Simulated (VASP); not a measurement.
The system is Sc2C.

```
CELL_PARAMETERS angstrom
3.25931 0.00000 0.00000
-1.62965 2.82264 0.00000
0.00000 0.00000 7.37830
ATOMIC_POSITIONS crystal
Sc 0.00000 0.00000 0.73397
Sc 0.00000 0.00000 0.26603
C 0.00000 0.00000 0.00000
```

The cell was built by a generator and needn't be a form met in nature.

```yaml
Program: VASP 6.6.1
Task: relaxation of cell and atoms
Functional: PBE
Potentials_or_basis: VASP PAW PBE potentials, release 64 (Sc_sv, C)
Cutoff: 600 eV
k_mesh: 9 × 9 × 4
Occupations: gaussian, width 0.05 eV
Spin: no spin polarisation
```

At the start: pressure 5.5 GPa; volume 22.63 Å³/atom.

**Question.** Where does the relaxation end?

**Answer.** Over 22 steps the energy falls by 120.1 meV/atom and the volume is 21.45 Å³/atom (-5.2 %); space group P6/mmm (No. 191, to 0.05 Å).

Step by step:
```tsv
step	energy change (eV)	largest force (eV/Å)	pressure (GPa)	volume (Å³)
1	0.0000	2.1415	5.47	67.88
2	0.0545	0.8744	-6.88	75.62
3	-0.1987	0.4075	-1.59	71.26
4	-0.1993	0.4784	-1.30	71.08
5	-0.1993	0.5039	-1.19	71.02
6	-0.2369	0.4746	-0.92	69.72
7	-0.3142	0.3473	0.20	65.92
8	-0.2676	0.3123	4.50	58.65
9	-0.3274	0.4482	1.16	64.18
10	-0.3398	0.3286	2.55	61.38
11	-0.3449	0.2877	0.83	61.79
12	-0.3484	0.0497	1.47	61.63
13	-0.3547	0.0492	0.81	62.42
14	-0.3577	0.0505	-0.04	63.53
15	-0.3594	0.0209	0.09	63.79
16	-0.3597	0.0615	0.16	63.94
17	-0.3597	0.0720	0.18	63.98
18	-0.3601	0.0353	0.00	64.21
19	-0.3602	0.0024	-0.16	64.42
20	-0.3604	0.0101	-0.05	64.39
21	-0.3604	0.0104	-0.05	64.39
22	-0.3604	0.0072	-0.03	64.34
```

Final structure:
```yaml
crystal:
  lattice:
    - [3.25654, 0.00000, 0.00000]
    - [-1.62827, 2.82024, 0.00000]
    - [0.00000, 0.00000, 7.00569]
  atoms:
    - { symbol: Sc, position: [0.00000, 0.00000, 0.70199] }
    - { symbol: Sc, position: [0.00000, 0.00000, 0.29801] }
    - { symbol: C, position: [0.00000, 0.00000, 0.00000] }
```

Time and hardware: the PBE cell relaxation behind this (3 atoms in its input) took 13 min of wall time on one MPI rank of Intel Xeon Platinum 8259CL (Skylake/Cascade Lake). Command: `mpirun -np 1 vasp_std > vasp.out`. The host was shared with other jobs, which can slow a run.
